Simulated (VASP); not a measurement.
# Nb3Ga: which input changes matter

Aim: change the input of a sound run on Nb3Ga piece by piece and see what each change does. All runs use PBEsol. The start is a cell from a database of measured crystal structures.

Program: VASP 6.6.1. Level of theory: PBEsol; plane waves and PAW (Nb_sv, Ga_d). Results are calculated unless marked as measured.

## 1. Starting point

The structure is cubic, space group Pm-3n (No. 223). The conventional cell has a = 5.164 Å, b = 5.164 Å, c = 5.164 Å, α = 90.00°, β = 90.00°, γ = 90.00°. Nearest to Nb lie 2 Nb at 2.58 Å and 4 Ga at 2.89 Å. Nearest to Ga lie 12 Nb at 2.89 Å. Farther neighbours are not listed.

Coordinates:

```cif
data_structure
_symmetry_space_group_name_H-M 'Pm-3n'
_symmetry_Int_Tables_number 223
_cell_length_a 5.1640
_cell_length_b 5.1640
_cell_length_c 5.1640
_cell_angle_alpha 90.000
_cell_angle_beta 90.000
_cell_angle_gamma 90.000
_cell_volume 137.71
loop_
_atom_site_label
_atom_site_type_symbol
_atom_site_symmetry_multiplicity
_atom_site_Wyckoff_symbol
_atom_site_fract_x
_atom_site_fract_y
_atom_site_fract_z
_atom_site_occupancy
Nb1 Nb 6 c 0.25000 0.00000 0.50000 1
Ga1 Ga 2 a 0.00000 0.00000 0.00000 1
```

## 2. Reference run

A single point gives energy, forces and stress at these settings. PBEsol restores the gradient expansion of exchange and is tuned for the cells of solids.

Contents of INCAR:

```
SYSTEM = Nb3Ga
PREC = Accurate
ENCUT = 400
EDIFF = 1E-06
NELM = 100
ISMEAR = -1
SIGMA = 0.05
LREAL = .FALSE.
ALGO = Normal
GGA = PS
NBANDS = 64
LASPH = .TRUE.
LORBIT = 11
LWAVE = .FALSE.
LCHARG = .FALSE.
KPAR = 8
ISIF = 2
```

Contents of POSCAR:

```
Nb3Ga
1.0
    5.1640000000      0.0000000000      0.0000000000
    0.0000000000      5.1640000000      0.0000000000
    0.0000000000      0.0000000000      5.1640000000
Nb Ga
6 2
Direct
    0.2500000000      0.0000000000      0.5000000000
    0.5000000000      0.7500000000      0.0000000000
    0.7500000000      0.0000000000      0.5000000000
    0.5000000000      0.2500000000      0.0000000000
    0.0000000000      0.5000000000      0.7500000000
    0.0000000000      0.5000000000      0.2500000000
    0.0000000000      0.0000000000      0.0000000000
    0.5000000000      0.5000000000      0.5000000000
```

Contents of KPOINTS:

```
Automatic mesh
0
Gamma
5 5 5
0 0 0
```

Potentials, in the order of the species: Nb_sv and Ga_d (PBE family, release 64).

Launch:

```sh
> mpirun -np 8 vasp_std
```

What it wrote:

```text
[banner, memory and clock lines left out]
running    8 mpi-ranks, on    1 nodes
 distrk:  each k-point on    1 cores,    8 groups
 distr:  one band on    1 cores,    1 groups

 POSCAR found type information on POSCAR NbGa
 POSCAR found :  2 types and       8 ions
|                                                                             |
|           W    W    AA    RRRRR   N    N  II  N    N   GGGG   !!!           |
|           W    W   A  A   R    R  NN   N  II  NN   N  G    G  !!!           |
|           W    W  A    A  R    R  N N  N  II  N N  N  G       !!!           |
|           W WW W  AAAAAA  RRRRR   N  N N  II  N  N N  G  GGG   !            |
|           WW  WW  A    A  R   R   N   NN  II  N   NN  G    G                |
|           W    W  A    A  R    R  N    N  II  N    N   GGGG   !!!           |
|                                                                             |
|     For optimal performance we recommend to set                             |
|       NCORE = 2 up to number-of-cores-per-socket                            |
|     NCORE specifies how many cores store one orbital (NPAR=cpu/NCORE).      |
|     This setting can greatly improve the performance of VASP for DFT.       |
|     The default, NCORE=1 might be grossly inefficient on modern             |
|     multi-core architectures or massively parallel machines. Do your        |
|     Unfortunately you need to use the default for GW and RPA                |
|     calculations (for HF NCORE is supported but not extensively tested      |
|     yet).                                                                   |
|                                                                             |

|                                                                             |
|               ----> ADVICE to this user running VASP <----                  |
|                                                                             |
|     You enforced a specific xc type in the INCAR file but a different       |
|     [... a line on the potential file left out ...]
|     I HOPE YOU KNOW WHAT YOU ARE DOING!                                     |
|                                                                             |

 LDA part: xc-table for (Slater+PW92), standard interpolation
 POSCAR, INCAR and KPOINTS ok, starting setup
 FFT: planning ... GRIDC
 FFT: planning ... GRID_SOFT
 FFT: planning ... GRID
 WAVECAR not read
 entering main loop
       N       E                     dE             d eps       ncg     rms          rms(c)
DAV:   1     0.143932193836E+04    0.14393E+04   -0.44037E+04  1464   0.193E+03
DAV:   2     0.130569065152E+03   -0.13088E+04   -0.12714E+04  1360   0.718E+02
DAV:   3    -0.538968572978E+02   -0.18447E+03   -0.17705E+03  1744   0.215E+02
DAV:   4    -0.757083532878E+02   -0.21811E+02   -0.21316E+02  1984   0.649E+01
DAV:   5    -0.773176844844E+02   -0.16093E+01   -0.15970E+01  2312   0.152E+01    0.190E+01
DAV:   6    -0.742946874474E+02    0.30230E+01   -0.87701E+00  1736   0.144E+01    0.637E+00
DAV:   7    -0.740324948907E+02    0.26219E+00   -0.21152E+00  2056   0.682E+00    0.264E+00
DAV:   8    -0.740340113520E+02   -0.15165E-02   -0.17747E-01  1840   0.185E+00    0.104E+00
DAV:   9    -0.740356044086E+02   -0.15931E-02   -0.34306E-02  1920   0.103E+00    0.348E-01
DAV:  10    -0.740359311035E+02   -0.32669E-03   -0.66036E-03  1912   0.391E-01    0.450E-02
DAV:  11    -0.740359575299E+02   -0.26426E-04   -0.78963E-04  2072   0.151E-01    0.258E-02
DAV:  12    -0.740359574406E+02    0.89332E-07   -0.63498E-05  2080   0.309E-02    0.551E-03
DAV:  13    -0.740359583832E+02   -0.94268E-06   -0.63562E-06  1432   0.124E-02
   1 F= -.74035958E+02 E0= -.73987607E+02  d E =-.967030E-01
```

Elapsed: 8.2 s, on 8 MPI ranks of Intel Xeon 6975P-C (Granite Rapids), shared host; peak memory 1.9 GiB; 61 s of CPU time.

Lines that name or quote the potential files are left out of all logs, and their timing lines are given in words.

From OUTCAR (step 2):

```text
ion  position               nearest neighbor table
   1  0.250  0.000  0.500-   3 2.58   3 2.58   8 2.89   7 2.89   8 2.89   7 2.89
   2  0.500  0.750  0.000-   4 2.58   4 2.58   8 2.89   8 2.89   7 2.89   7 2.89
   3  0.750  0.000  0.500-   1 2.58   1 2.58   8 2.89   7 2.89   8 2.89   7 2.89
   4  0.500  0.250  0.000-   2 2.58   2 2.58   8 2.89   8 2.89   7 2.89   7 2.89
   5  0.000  0.500  0.750-   6 2.58   6 2.58   8 2.89   7 2.89   7 2.89   8 2.89
   6  0.000  0.500  0.250-   5 2.58   5 2.58   8 2.89   7 2.89   7 2.89   8 2.89
   7  0.000  0.000  0.000-   1 2.89   2 2.89   3 2.89   4 2.89   5 2.89   6 2.89   1 2.89   3 2.89
                             5 2.89   6 2.89   2 2.89   4 2.89
   8  0.500  0.500  0.500-   1 2.89   2 2.89   3 2.89   4 2.89   5 2.89   6 2.89   2 2.89   4 2.89
                             1 2.89   3 2.89   5 2.89   6 2.89

  LATTYP: Found a simple cubic cell.
 ALAT       =     5.1640000000

 Subroutine GETGRP returns: Found 48 space group operations
 (whereof 24 operations were pure point group operations)

The static configuration has the point symmetry T_h .
 The point group associated with its full space group is O_h .

 Found     10 irreducible k-points:

   k-points           NKPTS =     10   k-points in BZ     NKDIM =     10   number of bands    NBANDS=     64

   dimension x,y,z NGX =    36 NGY =   36 NGZ =   36
   dimension x,y,z NGXF=    72 NGYF=   72 NGZF=   72

   ENCUT  =  400.0 eV  29.40 Ry    5.42 a.u.   8.42  8.42  8.42*2*pi/ulx,y,z

   NELECT =     104.0000    total number of electrons

 k-points in reciprocal lattice and weights: Automatic mesh
   0.00000000  0.00000000  0.00000000       0.008
   0.20000000  0.00000000  0.00000000       0.048
   0.40000000  0.00000000  0.00000000       0.048
   0.20000000  0.20000000  0.00000000       0.096
   0.40000000  0.20000000  0.00000000       0.192
   0.40000000  0.40000000  0.00000000       0.096
   0.20000000  0.20000000  0.20000000       0.064
   0.40000000  0.20000000  0.20000000       0.192
   0.40000000  0.40000000  0.20000000       0.192
   0.40000000  0.40000000  0.40000000       0.064

 average (electrostatic) potential at core
       1 -77.5726       2 -77.5726       3 -77.5726       4 -77.5726       5 -77.5726
       6 -77.5726       7 -59.0225       8 -59.0225

 E-fermi :  10.3322

 k-point     1 :       0.0000    0.0000    0.0000
  band No.  band energies     occupation
    ...
     50       9.8545      1.99986
     51       9.8545      1.99986
     52       9.8545      1.99986
     53      10.3090      1.22863
     54      10.3090      1.22863
     55      13.0524      0.00000
     56      13.0525      0.00000
     57      13.0526      0.00000
     58      13.3436      0.00000
     59      14.1284      0.00000
    ...

 k-point     2 :       0.2000    0.0000    0.0000
  band No.  band energies     occupation
    ...
     48       8.6959      2.00000
     49       9.0880      2.00000
     50       9.8250      1.99992
     51      10.0226      1.99592
     52      10.0226      1.99592
     53      10.4129      0.33249
     54      10.4470      0.18298
     55      12.6196      0.00000
     56      12.8910      0.00000
     57      12.8911      0.00000
    ...

 k-point     3 :       0.4000    0.0000    0.0000
  band No.  band energies     occupation
    ...
     50       9.6783      2.00000
     51       9.7289      1.99999
     52       9.7289      1.99999
     53      10.1483      1.95075
     54      10.3380      0.94219
     55      11.7659      0.00000
     56      12.7840      0.00000
     57      12.7840      0.00000
     58      12.9488      0.00000
     59      13.2840      0.00000
    ...

  Total       -4.0910805     -4.0910805     -4.0910805      0.0000000      0.0000000     -0.0000000
  in kB      -47.5981319    -47.5981319    -47.5981319      0.0000000      0.0000000     -0.0000000
  external PRESSURE =     -47.5981319 kB  Pullay stress =       0.0000000 kB

  energy-cutoff  :      400.00
  volume of cell :      137.71
      direct lattice vectors                 reciprocal lattice vectors
     5.164000000  0.000000000  0.000000000     0.193648335  0.000000000  0.000000000
     0.000000000  5.164000000  0.000000000     0.000000000  0.193648335  0.000000000
     0.000000000  0.000000000  5.164000000     0.000000000  0.000000000  0.193648335

 POSITION                                       TOTAL-FORCE (eV/Angst)
 -----------------------------------------------------------------------------------
      1.29100      0.00000      2.58200         0.000000      0.000000     -0.000000
      2.58200      3.87300      0.00000        -0.000000     -0.000000     -0.000000
      3.87300      0.00000      2.58200        -0.000000      0.000000      0.000000
      2.58200      1.29100      0.00000         0.000000      0.000000      0.000000
      0.00000      2.58200      3.87300         0.000000      0.000000     -0.000000
      0.00000      2.58200      1.29100         0.000000     -0.000000      0.000000
      0.00000      0.00000      0.00000         0.000000     -0.000000     -0.000000
      2.58200      2.58200      2.58200         0.000000     -0.000000     -0.000000
 -----------------------------------------------------------------------------------
    total drift:                                0.000000      0.000000     -0.000000

  FREE ENERGIE OF THE ION-ELECTRON SYSTEM (eV)
  ---------------------------------------------------
  free  energy   TOTEN  =       -74.0359583832 eV

  energy  without entropy=      -73.9392554214  energy(sigma->0) =      -73.98760690

 total charge
# of ion       s       p       d       tot
------------------------------------------
    1        2.197   5.997   2.548  10.743
    2        2.197   5.997   2.548  10.743
    3        2.197   5.997   2.548  10.743
    4        2.197   5.997   2.548  10.743
    5        2.197   5.997   2.548  10.743
    6        2.197   5.997   2.548  10.743
    7        0.879   0.917   9.979  11.775
    8        0.879   0.917   9.979  11.775
--------------------------------------------------
tot         14.943  37.818  35.247  88.009

[... 3 further parts left out ...]
```

The k-mesh is coarse for a metal. The PAW data sets were made with PBE, which is usual practice but a small mismatch for other functionals. At this level the cell is under a tension of 4.8 GPa, so at these settings it is away from equilibrium.

This step gave:

```
SCF cycles              : 13
electrons               : 104
bands                   : 64
irreducible k-points    : 10
symmetry operations     : 48
free energy (TOTEN)     : -74.0360 eV
energy at zero smearing : -73.9876 eV
Fermi energy            : 10.33 eV
pressure                : -4.760 GPa
metallic                : yes
```

The pressure is -4.76 GPa and the largest force 0.000 eV/Å, so the cell is not at a minimum at these settings.

## 3. A single point (PBEsol), changed input

A single point gives energy, forces and stress at these settings. Some settings are moved from the usual, to see what they do.

INCAR: that of step 2 with these lines changed.

```diff
@@ -17 +17,2 @@
 ISIF = 2
+NELMIN = 4
```

POSCAR is that of step 2.

Contents of KPOINTS:

```
Automatic mesh
0
Gamma
1 1 1
0 0 0
```

Launch:

```sh
> mpirun -np 8 vasp_std
```

What it wrote:

```text
[banner, memory and clock lines left out]
running    8 mpi-ranks, on    1 nodes
 distrk:  each k-point on    1 cores,    8 groups
 distr:  one band on    1 cores,    1 groups

 POSCAR found type information on POSCAR NbGa
 POSCAR found :  2 types and       8 ions
 [... a notice as in an earlier step ...]

 [... a notice as in an earlier step ...]

 LDA part: xc-table for (Slater+PW92), standard interpolation
 POSCAR, INCAR and KPOINTS ok, starting setup
 FFT: planning ... GRIDC
 FFT: planning ... GRID_SOFT
 FFT: planning ... GRID
 WAVECAR not read
 entering main loop
       N       E                     dE             d eps       ncg     rms          rms(c)
DAV:   1     0.148109392769E+04    0.14811E+04   -0.43320E+04   152   0.198E+03
DAV:   2     0.134282466930E+03   -0.13468E+04   -0.13033E+04   136   0.745E+02
DAV:   3    -0.656612685431E+02   -0.19994E+03   -0.19479E+03   176   0.223E+02
DAV:   4    -0.857220322197E+02   -0.20061E+02   -0.19797E+02   192   0.671E+01
DAV:   5    -0.871212703397E+02   -0.13992E+01   -0.13936E+01   224   0.145E+01    0.220E+01
DAV:   6    -0.838301428797E+02    0.32911E+01   -0.90180E+00   176   0.152E+01    0.780E+00
DAV:   7    -0.834658598728E+02    0.36428E+00   -0.23414E+00   208   0.742E+00    0.295E+00
DAV:   8    -0.834575461278E+02    0.83137E-02   -0.21482E-01   192   0.211E+00    0.560E-01
DAV:   9    -0.834581978876E+02   -0.65176E-03   -0.37126E-02   200   0.919E-01    0.385E-01
DAV:  10    -0.834585850966E+02   -0.38721E-03   -0.44500E-03   192   0.332E-01    0.537E-02
DAV:  11    -0.834585698124E+02    0.15284E-04   -0.40260E-04   208   0.906E-02    0.222E-02
DAV:  12    -0.834585710677E+02   -0.12554E-05   -0.34166E-05   208   0.287E-02    0.629E-03
DAV:  13    -0.834585717164E+02   -0.64868E-06   -0.43307E-06   160   0.783E-03
   1 F= -.83458572E+02 E0= -.83432339E+02  d E =-.524647E-01
```

Run time: 5.2 s. Hardware: 8 MPI ranks; peak memory 1.6 GiB; 37 s of CPU time.

From OUTCAR (step 3):

```text
 Found      1 irreducible k-points:

   k-points           NKPTS =      1   k-points in BZ     NKDIM =      1   number of bands    NBANDS=     64

   NELECT =     104.0000    total number of electrons

 E-fermi :  10.0844

 k-point     1 :       0.0000    0.0000    0.0000
  band No.  band energies     occupation
    ...
     48       8.8337      2.00000
     49       9.0209      2.00000
     50       9.8852      1.96348
     51       9.8852      1.96348
     52       9.8852      1.96348
     53      10.2629      0.05478
     54      10.2629      0.05478
     55      12.9993      0.00000
     56      12.9993      0.00000
     57      12.9995      0.00000
    ...

  Total      -16.8411589    -16.8411589    -16.8411589      0.0000000      0.0000000     -0.0000000
  in kB     -195.9403387   -195.9403387   -195.9403387      0.0000000      0.0000000     -0.0000000
  external PRESSURE =    -195.9403387 kB  Pullay stress =       0.0000000 kB

 POSITION                                       TOTAL-FORCE (eV/Angst)
 -----------------------------------------------------------------------------------
      1.29100      0.00000      2.58200        -0.000000     -0.000000     -0.000000
      2.58200      3.87300      0.00000        -0.000000     -0.000000     -0.000000
      3.87300      0.00000      2.58200         0.000000      0.000000     -0.000000
      2.58200      1.29100      0.00000        -0.000000      0.000000      0.000000
      0.00000      2.58200      3.87300         0.000000     -0.000000     -0.000000
      0.00000      2.58200      1.29100         0.000000     -0.000000      0.000000
      0.00000      0.00000      0.00000         0.000000     -0.000000      0.000000
      2.58200      2.58200      2.58200         0.000000     -0.000000      0.000000
 -----------------------------------------------------------------------------------
    total drift:                                0.000000      0.000000     -0.000000

  FREE ENERGIE OF THE ION-ELECTRON SYSTEM (eV)
  ---------------------------------------------------
  free  energy   TOTEN  =       -83.4585717164 eV

  energy  without entropy=      -83.4061070104  energy(sigma->0) =      -83.43233936

 total charge
# of ion       s       p       d       tot
------------------------------------------
    1        2.190   5.994   2.551  10.734
    2        2.190   5.994   2.551  10.734
    3        2.190   5.994   2.551  10.734
    4        2.190   5.994   2.551  10.734
    5        2.190   5.994   2.551  10.734
    6        2.190   5.994   2.551  10.734
    7        0.792   0.973   9.965  11.730
    8        0.792   0.973   9.965  11.730
--------------------------------------------------
tot         14.723  37.910  35.234  87.867

[... 7 parts as in an earlier step ...]

[... 2 further parts left out ...]
```

The run converged; its settings lie outside those of the reference runs, so its numbers are set aside.

Against the sound run on this cell (reference run) the energy at zero smearing moves by -1180.6 meV an atom and the pressure by -14.83 GPa.

Settings moved from the usual: k-mesh = 1×1×1 and NELMIN = 4.

The mesh holds 1 irreducible points against 10. NELMIN and ALGO act on the way to self-consistency or on speed; a fully converged result doesn't depend on them, though slow mixing can meet EDIFF with the stress still off.

[end of part 1 of 3]

[Lines on the potential files, build, host, timing and source positions are cut from VASP's logs without a mark.]

[Logs are printed without paths, hosts, clocks, repeated set-up lines and the standing remarks that a program may print on its own settings, such as how far it seeks lower states.]

[Hosts, paths, dates, database ids (printed as entryN), source tags and the programs' standing remarks are cut or masked in the printed files.]

[A measured line is paired with the nearest computed mode of its activity, which favours agreement.]

[In band tables of VASP the shares of atoms and orbitals are scaled to a sum of 1 inside the atoms' spheres.]
